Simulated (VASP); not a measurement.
All values below come from PBE GGA, VASP's PBE PAW potentials (set 64) (plane waves; VASP 6.6.1). For the first row: Run with 520 eV cut-off, 5×5×8 Γ-centred mesh, Gaussian smearing of 0.050 eV, potentials Ge_d O.

| system | energy (eV/atom) |
|---|---|
| GeO2 (rutile) | -6.4130 |
| Ge atom | -0.7637 |
| O atom | -1.9053 |

Atoms are spin-polarised in a large box without symmetry, with the spin fixed by Hund's rule, and may not be in the lowest state of each functional; no zero-point energy is added.

Question: What is the cohesive energy per atom of GeO2?

Answer: The references average (2×(-0.7637) + 4×(-1.9053))/6 = -1.5248 eV, so the cohesive energy is -1.5248 − (-6.4130) = 4.888 eV/atom.
